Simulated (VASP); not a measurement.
LiI (rock salt): the cohesive energy from VASP (plane waves, PAW) at several levels of theory. Atoms are spin-polarised in a large box without symmetry, with the spin fixed by Hund's rule, and may not be in the lowest state of each functional; no zero-point energy is added. Spin-orbit coupling is left out, which shifts such energies by up to tenths of an eV for the heavy elements here.

```
level   cohesive energy (eV/atom)
------  -------------------------
LDA                          3.10
PBE                          2.68
PBEsol                       2.85
r2SCAN                       2.81
HSE06                        2.69
```

The cell of the LDA run:

```
LiI
1.0
    0.00000     2.90417     2.90417
    2.90417     0.00000     2.90417
    2.90417     2.90417     0.00000
Li I
1 1
Direct
  0.00000   0.00000   0.00000
  0.50000   0.50000   0.50000
```

Only levels that ran to the end are used. Left out are those held back, those with too coarse a band path, GW runs whose mesh misses a band edge, hybrids' fits of cells that aren't cubic and levels without matching references; a question may draw on a part of the rest.
